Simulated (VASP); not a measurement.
Data:

```yaml
crystal:
  lattice:
    - [2.92055, 0.00000, 0.00000]
    - [0.00000, 2.92055, 0.00000]
    - [0.00000, 0.00000, 2.92055]
  atoms:
    - { symbol: Zn, position: [0.47959, 0.49566, 0.50144] }
    - { symbol: Cu, position: [0.02041, 0.00434, 0.99856] }
```

Method: PBE GGA, VASP's PBE PAW potentials (set 64) (plane waves; VASP 6.6.1). Settings: 300 eV cut-off, 8×8×8 Γ-centred mesh, Gaussian smearing of 0.14 eV, potentials Zn Cu.

At this cut-off the stress carries a Pulay error, which pulls relaxed volumes low.

### Question
Which forces act on the atoms, in eV/Å?

### Answer

```tsv
atom	Fx	Fy	Fz
Zn1	0.644	0.148	-0.049
Cu2	-0.644	-0.148	0.049
```

### Question
Give the stress tensor in GPa (positive for a compressed cell).

### Answer

```
 4.91   0.38  -0.13
 0.38   5.91  -0.03
-0.13  -0.03   5.95
```
The pressure is its mean diagonal, 5.59 GPa.

The structure comes from a computed database's ZnCu entry; how it stands against other phases isn't given here. The cell was not relaxed at this level, atoms are displaced from their ideal sites. The electron count is odd and the run is not spin-polarised, which forces a metal.
